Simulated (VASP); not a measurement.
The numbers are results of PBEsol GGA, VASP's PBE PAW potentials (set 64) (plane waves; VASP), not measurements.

VASP ran on this input.

### INCAR
```
SYSTEM = KI
PREC = Accurate
ENCUT = 500
EDIFF = 1E-6
NELM = 100
ALGO = Normal
LREAL = .FALSE.
LASPH = .TRUE.
ISMEAR = 0
SIGMA = 0.05
GGA = PS
LMAXMIX = 4
LWAVE = .FALSE.
LCHARG = .FALSE.
IBRION = 2
ISIF = 3
NSW = 40
EDIFFG = -0.02
PSTRESS = 200
```

KPOINTS:
```
Automatic
0
G
 7 7 7
```

**POSCAR**
```
KI
1
    0.0000000000     3.1240107234     3.1240107234
    3.1240107234     0.0000000000     3.1240107234
    3.1240107234     3.1240107234     0.0000000000
K I
1 1
Direct
  0.0000000000   0.0000000000   0.0000000000
  0.5000000000   0.5000000000   0.5000000000
```

POTCAR, in this order: K_sv I (PBE.64 set). Program: vasp_std.

Energy and stress use the plane-wave basis of the starting cell.

**Question.** Predict the energy per atom (σ→0), volume per atom.

**Answer.** 
```yaml
energy per atom (σ→0): -2.261 eV/atom
volume_per_atom: 26.44 Å^3/atom
```

### OSZICAR
```
...
       N       E                     dE             d eps       ncg     rms          rms(c)
DAV:   1    -0.452349549458E+01    0.21363E-01   -0.22588E-02   592   0.165E+00    0.186E-01
DAV:   2    -0.452280538639E+01    0.69011E-03   -0.17576E-03   568   0.467E-01    0.102E-01
DAV:   3    -0.452257048981E+01    0.23490E-03   -0.77375E-04   828   0.255E-01    0.843E-02
DAV:   4    -0.452258405232E+01   -0.13563E-04   -0.20772E-05   592   0.606E-02    0.270E-02
DAV:   5    -0.452258529110E+01   -0.12388E-05   -0.30043E-05   780   0.359E-02    0.823E-03
DAV:   6    -0.452258613716E+01   -0.84605E-06   -0.34414E-07   364   0.526E-03
   4 F= 0.20786692E+01 E0= 0.20786692E+01  d E =-.280628E+00
```

The compound is KI in the rock salt structure. This run relaxes it under an external pressure of 20 GPa, where real KI has the CsCl structure, so rock salt is a hypothetical phase here. F and E0 in the last line of OSZICAR are enthalpies: they include the pressure–volume term, which the energy per atom leaves out. Symmetry was kept, so distortions that lower it aren't found.
